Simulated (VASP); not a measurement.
Calculation: PBE GGA with spin-orbit coupling, VASP's PBE PAW potentials (set 64) (plane waves; VASP).

VASP input:

File POSCAR:
```
GeO2
1
    4.3894750000     0.0000000000     0.0000000000
    0.0000000000     4.3894750000     0.0000000000
    0.0000000000     0.0000000000     2.8615520000
Ge O
2 4
Direct
  0.5000000000   0.5000000000   0.5000000000
  0.0000000000   0.0000000000   0.0000000000
  0.6942300000   0.6942300000   0.0000000000
  0.3057700000   0.3057700000   0.0000000000
  0.8057700000   0.1942300000   0.5000000000
  0.1942300000   0.8057700000   0.5000000000
```

File KPOINTS:
```
K-points
0
gamma
  7 7 10
```

INCAR:
```
SYSTEM=GeO2
PREC=Accurate; ENCUT=400; LREAL=F
LASPH=T
EDIFF=1E-6; NELM=100; ALGO=Normal
LMAXMIX=4
ISMEAR=-1; SIGMA=0.05
GGA=PE; GGA_COMPAT=F
MAGMOM=0.0 0.0 0.0 0.0 0.0 0.0 0.0 0.0 0.0 0.0 0.0 0.0 0.0 0.0 0.0 0.0 0.0 0.0
LSORBIT=T; LNONCOLLINEAR=T
ISIF=2
LWAVE=F; LCHARG=F; LORBIT=11
```

POTCAR, in this order: Ge_d O (PBE.64 set). Program: vasp_ncl.

The run wrote:

**OSZICAR**
```
       N       E                     dE             d eps       ncg     rms          rms(c)
DAV:   1     0.748667442045E+03    0.74867E+03   -0.19795E+04 10544   0.396E+03
DAV:   2     0.119246948387E+03   -0.62942E+03   -0.59662E+03  7800   0.106E+03
DAV:   3    -0.305477787153E+02   -0.14979E+03   -0.14635E+03  8022   0.282E+02
DAV:   4    -0.433457143525E+02   -0.12798E+02   -0.12664E+02  9108   0.993E+01
DAV:   5    -0.437072467163E+02   -0.36153E+00   -0.36032E+00  8690   0.165E+01    0.145E+01
DAV:   6    -0.383983186641E+02    0.53089E+01   -0.17212E+01 12056   0.896E+01    0.486E+00
DAV:   7    -0.384546305986E+02   -0.56312E-01   -0.18491E+00  8284   0.836E+00    0.280E+00
DAV:   8    -0.384353566939E+02    0.19274E-01   -0.19447E-01 10638   0.742E+00    0.621E-01
DAV:   9    -0.384285239456E+02    0.68327E-02   -0.42993E-02 10576   0.379E+00    0.208E-01
DAV:  10    -0.384289943116E+02   -0.47037E-03   -0.43290E-03  9886   0.627E-01    0.147E-01
DAV:  11    -0.384290410584E+02   -0.46747E-04   -0.47829E-04  8724   0.222E-01    0.526E-02
DAV:  12    -0.384290608380E+02   -0.19780E-04   -0.74604E-05 10616   0.165E-01    0.120E-02
DAV:  13    -0.384290611649E+02   -0.32691E-06   -0.10451E-05 10628   0.797E-02    0.288E-03
DAV:  14    -0.384290614721E+02   -0.30721E-06   -0.20618E-06  6140   0.146E-02
   1 F= -.38429061E+02 E0= -.38429061E+02  d E =-.442936E-10  mag=    -0.0000    -0.0000    -0.0000
```

OUTCAR:
```
------------------------ aborting loop because EDIFF is reached ----------------------------------------
  FORCE on cell =-STRESS in cart. coord.  units (eV):
  Direction    XX          YY          ZZ          XY          YZ          ZX
  --------------------------------------------------------------------------------------
  Total        2.0675643      2.0675643      3.3064225      0.0000000      0.0000000      0.0000000
  in kB       60.0817813     60.0817813     96.0820193      0.0000000      0.0000000      0.0000000
  external PRESSURE =      72.0818606 kB  Pullay stress =       0.0000000 kB
  volume of cell :       55.13
      direct lattice vectors                 reciprocal lattice vectors
     4.389475000  0.000000000  0.000000000     0.227817678  0.000000000  0.000000000
     0.000000000  4.389475000  0.000000000     0.000000000  0.227817678  0.000000000
     0.000000000  0.000000000  2.861552000     0.000000000  0.000000000  0.349460712
 POSITION                                       TOTAL-FORCE (eV/Angst)
 -----------------------------------------------------------------------------------
      2.19474      2.19474      1.43078         0.000000     -0.000000     -0.000000
      0.00000      0.00000      0.00000         0.000000     -0.000000     -0.000000
      3.04731      3.04731      0.00000         0.077695      0.077695     -0.000000
      1.34217      1.34217      0.00000        -0.077695     -0.077695      0.000000
      3.53691      0.85257      1.43078        -0.077695      0.077695      0.000000
      0.85257      3.53691      1.43078         0.077695     -0.077695     -0.000000
 -----------------------------------------------------------------------------------
    total drift:                                0.000000      0.000000      0.000000
  FREE ENERGIE OF THE ION-ELECTRON SYSTEM (eV)
  ---------------------------------------------------
  free  energy   TOTEN  =       -38.4290614721 eV

  energy  without entropy=      -38.4290614721  energy(sigma->0) =      -38.42906147

 total charge

# of ion       s       p       d       tot
------------------------------------------
    1        0.901   1.174  10.475  12.550
    2        0.901   1.174  10.475  12.550
    3        1.584   3.589   0.000   5.173
    4        1.584   3.589   0.000   5.173
    5        1.584   3.589   0.000   5.173
    6        1.584   3.589   0.000   5.173
--------------------------------------------------
tot          8.136  16.706  20.951  45.793

 magnetization (x)

# of ion       s       p       d       tot
------------------------------------------
    1        0.000   0.000   0.000   0.000
    2        0.000   0.000   0.000   0.000
    3        0.000   0.000   0.000   0.000
    4        0.000   0.000   0.000   0.000
    5        0.000   0.000   0.000   0.000
    6        0.000   0.000   0.000   0.000
--------------------------------------------------
tot          0.000   0.000   0.000   0.000

 magnetization (y)

# of ion       s       p       d       tot
------------------------------------------
    1        0.000   0.000   0.000   0.000
    2        0.000   0.000   0.000   0.000
    3        0.000   0.000   0.000   0.000
    4        0.000   0.000   0.000   0.000
    5        0.000   0.000   0.000   0.000
    6        0.000   0.000   0.000   0.000
--------------------------------------------------
tot          0.000   0.000   0.000   0.000

 magnetization (z)

# of ion       s       p       d       tot
------------------------------------------
    1        0.000   0.000   0.000   0.000
    2        0.000  -0.000   0.000  -0.000
    3        0.000   0.000   0.000   0.000
    4        0.000   0.000   0.000   0.000
    5        0.000   0.000   0.000   0.000
    6        0.000   0.000   0.000   0.000
--------------------------------------------------
tot          0.000  -0.000   0.000  -0.000

 Ion:    1  E_soc:     -0.0125433

 Ion:    2  E_soc:     -0.0125433

 Ion:    3  E_soc:     -0.0002203

 Ion:    4  E_soc:     -0.0002203

 Ion:    5  E_soc:     -0.0002203

 Ion:    6  E_soc:     -0.0002203
```
(Selected blocks of OUTCAR.)

At this cut-off the stress carries a Pulay error, which pulls relaxed volumes low.

The structure is rutile GeO2 from a computed database's entry, with the cell rescaled, so the pressure above isn't that of the database's own cell; how it stands against other phases isn't given here. The cell was not relaxed at this level. The run is one of a series of settings (GGA_COMPAT = .FALSE., LNONCOLLINEAR = .TRUE., LSORBIT = .TRUE., MAGMOM = 0.0 0.0 0.0 0.0 0.0 0.0 0.0 0.0 0.0 0.0 0.0 0.0 0.0 0.0 0.0 0.0 0.0 0.0, program vasp_ncl against the base run), some of them coarse on purpose.
